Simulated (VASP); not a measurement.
# YSb (Pm-3m) in VASP: single point with PBEsol

Aim: the single point of YSb with PBEsol.

Program: VASP 6.6.1. These are calculated values, not measurements. Logs are shortened: lines on timing, memory, paths and dates and some standing lists are left out, and cuts for length are marked.

## (1) The cell of the first run

It takes space group Pm-3m (No. 221, cubic). The conventional cell has a = 3.802 Å, b = 3.802 Å, c = 3.802 Å, α = 90.00°, β = 90.00°, γ = 90.00°. Y (site symmetry m-3m) has 8 Sb at 3.29 Å and 6 Y at 3.80 Å within 4.3 Å. Within 4.3 Å of Sb (site symmetry m-3m) lie 8 Y at 3.29 Å and 6 Sb at 3.80 Å.

## (2) Single point, PBEsol

INCAR reads:

```
PREC = Accurate ; ENCUT = 520
EDIFF = 1E-7 ; ISMEAR = -1
SIGMA = 0.02 ; LREAL = F
LASPH = T ; NELM = 80
ALGO = Normal ; ISIF = 2
LWAVE = F ; LCHARG = F
GGA = PS ; NBANDS = 15
```

KPOINTS reads:

```
regular mesh
0
Gamma
  4 4 4
```

POSCAR reads:

```
YSb
1.0
    3.8024324500      0.0000000000      0.0000000000
    0.0000000000      3.8024324500      0.0000000000
    0.0000000000      0.0000000000      3.8024324500
Y Sb
1 1
Direct
    0.0000000000      0.0000000000      0.0000000000
    0.5000000000      0.5000000000      0.5000000000
```

Potentials or basis: VASP PAW PBE potentials, release 64 (Y_sv, Sb).

On the command line:

```
$ cat potpaw_PBE.64/Y_sv/POTCAR potpaw_PBE.64/Sb/POTCAR > POTCAR
$ mpirun -np 1 vasp_std > vasp.out
```

OUTCAR:

```text
PREC = Accurate
   ENCUT = 520
   EDIFF = 1E-7
   ISMEAR = -1
   LREAL = F
   LASPH = T
   NELM = 80
   ISIF = 2
   GGA = PS

 ion  position               nearest neighbor table
   1  0.000  0.000  0.000-   2 3.29   2 3.29   2 3.29   2 3.29   2 3.29   2 3.29   2 3.29   2 3.29

   2  0.500  0.500  0.500-   1 3.29   1 3.29   1 3.29   1 3.29   1 3.29   1 3.29   1 3.29   1 3.29

  LATTYP: Found a simple cubic cell.
 ALAT       =     3.8024324500

  Lattice vectors:

 A1 = (   3.8024324500,   0.0000000000,   0.0000000000)
 A2 = (   0.0000000000,   3.8024324500,   0.0000000000)
 A3 = (   0.0000000000,   0.0000000000,   3.8024324500)

Analysis of symmetry for initial positions (statically):
=====================================================================
 Subroutine PRICEL returns:
 Original cell was already a primitive cell.

 Routine SETGRP: Setting up the symmetry group for a
 simple cubic supercell.

 Subroutine GETGRP returns: Found 48 space group operations
[... 9 lines left out ...]

 Routine SETGRP: Setting up the symmetry group for a
 simple cubic supercell.

 Subroutine GETGRP returns: Found 48 space group operations
[... 11 lines left out ...]
                                     Primitive cell

  volume of cell :      54.9774

  direct lattice vectors                    reciprocal lattice vectors
     3.802432450  0.000000000  0.000000000     0.262989550  0.000000000  0.000000000
     0.000000000  3.802432450  0.000000000     0.000000000  0.262989550  0.000000000
     0.000000000  0.000000000  3.802432450     0.000000000  0.000000000  0.262989550

  length of vectors
     3.802432450  3.802432450  3.802432450     0.262989550  0.262989550  0.262989550

  position of ions in fractional coordinates (direct lattice)
     0.000000000  0.000000000  0.000000000
     0.500000000  0.500000000  0.500000000

  ion indices of the primitive-cell ions
   primitive index   ion index
                 1           1
                 2           2

----------------------------------------------------------------------------------------

 KPOINTS: regular mesh

Automatic generation of k-mesh.
 Grid dimensions read from file:
 generate k-points for:    4    4    4

 Generating k-lattice:

  Cartesian coordinates                     Fractional coordinates (reciprocal lattice)
     0.065747388  0.000000000  0.000000000     0.250000000  0.000000000  0.000000000
     0.000000000  0.065747388  0.000000000     0.000000000  0.250000000  0.000000000
     0.000000000  0.000000000  0.065747388     0.000000000  0.000000000  0.250000000

  Length of vectors
     0.065747388  0.065747388  0.065747388

  Shift w.r.t. Gamma in fractional coordinates (k-lattice)
     0.000000000  0.000000000  0.000000000

 Subroutine IBZKPT returns following result:
 ===========================================

 Found     10 irreducible k-points:

 Following reciprocal coordinates:
            Coordinates               Weight
  0.000000  0.000000  0.000000      1.000000
  0.250000  0.000000  0.000000      6.000000
  0.500000  0.000000  0.000000      3.000000
  0.250000  0.250000  0.000000     12.000000
  0.500000  0.250000  0.000000     12.000000
  0.500000  0.500000  0.000000      3.000000
  0.250000  0.250000  0.250000      8.000000
  0.500000  0.250000  0.250000     12.000000
  0.500000  0.500000  0.250000      6.000000
  0.500000  0.500000  0.500000      1.000000
   k-points           NKPTS =     10   k-points in BZ     NKDIM =     10   number of bands    NBANDS=     15
   number of dos      NEDOS =    301   number of ions     NIONS =      2
   total plane-waves  NPLWV =  21952
   dimension x,y,z NGX =    28 NGY =   28 NGZ =   28
   dimension x,y,z NGXF=    56 NGYF=   56 NGZF=   56
   ions per type =               1   1
   NGX,Y,Z   is equivalent  to a cutoff of  12.24, 12.24, 12.24 a.u.
   NGXF,Y,Z  is equivalent  to a cutoff of  24.48, 24.48, 24.48 a.u.
 SYSTEM =  unknown system
   PREC   = accura    normal or accurate (medium, high low for compatibility)
   ISTART =      0    job   : 0-new  1-cont  2-samecut
   ICHARG =      2    charge: 1-file 2-atom 10-const
   ISPIN  =      1    spin polarized calculation?
   LNONCOLLINEAR =      F non collinear calculations
   LSORBIT =      F    spin-orbit coupling
   LASPH  =      T    aspherical Exc in radial PAW
   ENCUT  =  520.0 eV  38.22 Ry    6.18 a.u.   7.07  7.07  7.07*2*pi/ulx,y,z
   NELM   =     80;   NELMIN=  2; NELMDL= -5     # of ELM steps
   EDIFF  = 0.1E-06   stopping-criterion for ELM
   LREAL  =      F    real-space projection
   EDIFFG = 0.1E-05   stopping-criterion for IOM
   NSW    =      0    number of steps for IOM
   IBRION =     -1    ionic relax: 0-MD 1-quasi-New 2-CG
   NFREE  =      0    steps in history (QN), initial steepest desc. (CG)
   ISIF   =      2    stress and relaxation
   ISYM   =      2    0-nonsym 1-usesym 2-fastsym
   POTIM  = 0.5000    time-step for ionic-motion
   TEBEG  =    0.0;   TEEND  =   0.0 temperature during run
   PSTRESS=    0.0 pullay stress
   NELECT =      16.0000    total number of electrons
   NUPDOWN=      -1.0000    fix difference up-down
   EMIN   =  10.00;   EMAX   =-10.00  energy-range for DOS
   EFERMI =   0.00;   METHOD = LEGACY
   ISMEAR =    -1;   SIGMA  =   0.02  broadening in eV -4-tet -1-fermi 0-gaus
   EFERMI_NEDOS =   21; number of points for ismear=-14 and -15
   IALGO  =     38    algorithm
   IMIX   =      4    mixing-type and parameters
     AMIX     =   0.40;   BMIX     =  1.00
     AMIX_MAG =   1.60;   BMIX_MAG =  1.00
  volume/ion in A,a.u.               =      27.49       185.50
  Fermi-wavevector in a.u.,A,eV,Ry     =   1.084892  2.050149 16.013941  1.176991
  Thomas-Fermi vector in A             =   2.220993
   LORBIT       =      0    0 simple, 1 ext, 2 COOP (PROOUT), +10 PAW based schemes
   GGA     = PS    functional components
   LHFCALC =     F    Hartree Fock is set to
   AEXX    =    0.0000 exact exchange contribution
   IVDW    =     0    specifies the selected vdW correction
   LEPSILON=     F    determine dielectric tensor
   LRPA    =     F    only Hartree local field effects (RPA)
 non-spin polarized calculation
  energy-cutoff  :      520.00
  volume of cell :       54.98
 maximum number of plane-waves:      1498
   NGX = 15   NGY = 15   NGZ = 15

 number of electron      15.9999996 magnetization

 Free energy of the ion-electron system (eV)
  ---------------------------------------------------
  ext. energy  EPLUGINS =         0.00000000
  ---------------------------------------------------
  free energy    TOTEN  =       -13.05217724 eV

  energy without entropy =      -13.04464853  energy(sigma->0) =      -13.04841288

 E-fermi :   6.0599     XC(G=0): -10.1999

 val. band max:        6.0418131561   @ k =   0.5000   0.2500   0.0000
 cond. band min:       6.1521817621   @ k =   0.5000   0.0000   0.0000
 fundamental gap:      0.1103686060
 Fermi energy:         6.0598821527

 k-point     1 :       0.0000    0.0000    0.0000
  band No.  band energies     occupation
      1     -36.9511      2.00000
      2     -16.8867      2.00000
      3     -16.8867      2.00000
      4     -16.8867      2.00000
      5      -4.4531      2.00000
      6       5.4325      2.00000
      7       5.4325      2.00000
      8       6.4774      0.00000
      9       6.4774      0.00000
     10       6.4774      0.00000
     11       9.1775      0.00000
     12       9.1775      0.00000
     13       9.1775      0.00000
     14       9.2467      0.00000
     15      14.7229      0.00000

 k-point     2 :       0.2500    0.0000    0.0000
  band No.  band energies     occupation
      1     -36.9457      2.00000
      2     -16.9873      2.00000
      3     -16.8765      2.00000
      4     -16.8765      2.00000
      5      -3.8738      2.00000
      6       2.8844      2.00000
      7       5.7481      2.00000
      8       5.8642      1.99989
      9       5.8642      1.99989
     10       7.6248      0.00000
     11       9.2696      0.00000
     12      10.2199      0.00000
     13      10.2199      0.00000
     14      11.3310      0.00000
     15      12.5102      0.00000

 k-point     3 :       0.5000    0.0000    0.0000
  band No.  band energies     occupation
      1     -36.9402      2.00000
      2     -17.0853      2.00000
      3     -16.8663      2.00000
      4     -16.8663      2.00000
      5      -3.0246      2.00000
      6       0.9444      2.00000
      7       5.4107      2.00000
      8       5.4107      2.00000
      9       6.1522      0.01961
     10       9.3673      0.00000
     11      10.1827      0.00000
     12      11.1187      0.00000
     13      11.2127      0.00000
     14      12.0076      0.00000
     15      12.0076      0.00000

 k-point     4 :       0.2500    0.2500    0.0000
  band No.  band energies     occupation
      1     -36.9403      2.00000
      2     -16.9778      2.00000
      3     -16.9685      2.00000
      4     -16.8677      2.00000
      5      -3.4258      2.00000
      6       2.9981      2.00000
      7       3.7270      2.00000
      8       6.0220      1.73839
      9       6.4976      0.00000
     10       8.3631      0.00000
     11       8.7774      0.00000
     12       8.8106      0.00000
     13      10.8835      0.00000
     14      12.2880      0.00000
     15      13.9792      0.00000

 k-point     5 :       0.5000    0.2500    0.0000
  band No.  band energies     occupation
      1     -36.9349      2.00000
      2     -17.0674      2.00000
      3     -16.9589      2.00000
      4     -16.8589      2.00000
      5      -2.8302      2.00000
      6       1.7099      2.00000
      7       4.0316      2.00000
      8       6.0418      1.42332
      9       6.2476      0.00017
     10       8.3817      0.00000
     11       9.5208      0.00000
     12       9.9119      0.00000
     13      10.3780      0.00000
     14      11.0500      0.00000
     15      12.5405      0.00000

 k-point     6 :       0.5000    0.5000    0.0000
  band No.  band energies     occupation
      1     -36.9296      2.00000
      2     -17.0495      2.00000
      3     -17.0495      2.00000
      4     -16.8514      2.00000
      5      -2.5981      2.00000
      6       2.9752      2.00000
      7       2.9752      2.00000
      8       5.1914      2.00000
      9       7.7383      0.00000
     10       7.7383      0.00000
     11       7.9420      0.00000
     12       8.7709      0.00000
     13      10.5272      0.00000
     14      11.1701      0.00000
     15      13.9514      0.00000

 k-point     7 :       0.2500    0.2500    0.2500
  band No.  band energies     occupation
      1     -36.9350      2.00000
      2     -16.9691      2.00000
      3     -16.9560      2.00000
      4     -16.9560      2.00000
      5      -3.0310      2.00000
      6       3.6274      2.00000
      7       3.6274      2.00000
      8       3.8496      2.00000
      9       7.2907      0.00000
     10       7.2907      0.00000
     11       8.8548      0.00000
     12      10.5056      0.00000
     13      10.5056      0.00000
     14      11.5183      0.00000
     15      14.5823      0.00000

 k-point     8 :       0.5000    0.2500    0.2500
  band No.  band energies     occupation
      1     -36.9297      2.00000
      2     -17.0510      2.00000
      3     -16.9517      2.00000
      4     -16.9435      2.00000
      5      -2.5082      2.00000
      6       2.1617      2.00000
      7       3.4923      2.00000
      8       5.0387      2.00000
      9       7.0159      0.00000
     10       7.1450      0.00000
     11       8.1694      0.00000
     12      10.4853      0.00000
     13      11.9516      0.00000
     14      12.0080      0.00000
     15      12.9991      0.00000

 k-point     9 :       0.5000    0.5000    0.2500
  band No.  band energies     occupation
      1     -36.9245      2.00000
      2     -17.0345      2.00000
      3     -17.0345      2.00000
      4     -16.9362      2.00000
      5      -2.0934      2.00000
      6       2.6365      2.00000
      7       2.6365      2.00000
      8       4.3744      2.00000
      9       6.4424      0.00000
     10       8.2253      0.00000
     11       8.2253      0.00000
     12      10.5858      0.00000
     13      11.2117      0.00000
     14      11.6289      0.00000
     15      13.3622      0.00000

 k-point    10 :       0.5000    0.5000    0.5000
  band No.  band energies     occupation
      1     -36.9195      2.00000
      2     -17.0195      2.00000
      3     -17.0195      2.00000
      4     -17.0195      2.00000
      5      -1.3085      2.00000
      6       2.3319      2.00000
      7       2.3319      2.00000
      8       2.3319      2.00000
      9       8.8727      0.00000
     10       8.8727      0.00000
     11       8.8727      0.00000
     12      10.6459      0.00000
     13      10.6459      0.00000
     14      12.3970      0.00000
     15      12.3970      0.00000

------------------------ aborting loop because EDIFF is reached ----------------------------------------

  FORCE on cell =-STRESS in cart. coord.  units (eV):
  Direction    XX          YY          ZZ          XY          YZ          ZX
  --------------------------------------------------------------------------------------
  -------------------------------------------------------------------------------------
  Total       -0.9699694     -0.9699694     -0.9699694      0.0000000      0.0000000     -0.0000000
  in kB      -28.2672836    -28.2672836    -28.2672836      0.0000000      0.0000000     -0.0000000
  external PRESSURE =     -28.2672836 kB  Pullay stress =       0.0000000 kB

 VOLUME and BASIS-vectors are now :
 -----------------------------------------------------------------------------
  energy-cutoff  :      520.00
  volume of cell :       54.98
      direct lattice vectors                 reciprocal lattice vectors
     3.802432450  0.000000000  0.000000000     0.262989550  0.000000000  0.000000000
     0.000000000  3.802432450  0.000000000     0.000000000  0.262989550  0.000000000
     0.000000000  0.000000000  3.802432450     0.000000000  0.000000000  0.262989550

 POSITION                                       TOTAL-FORCE (eV/Angst)
 -----------------------------------------------------------------------------------
      0.00000      0.00000      0.00000         0.000000      0.000000      0.000000
      1.90122      1.90122      1.90122         0.000000      0.000000      0.000000
 -----------------------------------------------------------------------------------
    total drift:                               -0.000000      0.000000     -0.000000

  FREE ENERGIE OF THE ION-ELECTRON SYSTEM (eV)
  ---------------------------------------------------
  free  energy   TOTEN  =       -13.0521772358 eV

  energy  without entropy=      -13.0446485269  energy(sigma->0) =      -13.04841288
```

Wall time 8.2 s (1 thread of Intel Xeon 6975P-C, shared host); peak memory 0.16 GiB.

Results:

* Free energy: -13.0522 eV
* Pressure: -2.8 GPa
* Band gap on the k mesh: zero (band 8 reaches 6.48 eV, above the bottom of band 9 at 5.86 eV)

Caveat: the k points lie up to 0.41 Å⁻¹ apart; the PAW data sets were made with another functional, which shifts forces and pressure a little; spin-orbit coupling is left out, which moves the levels of the heavy elements.
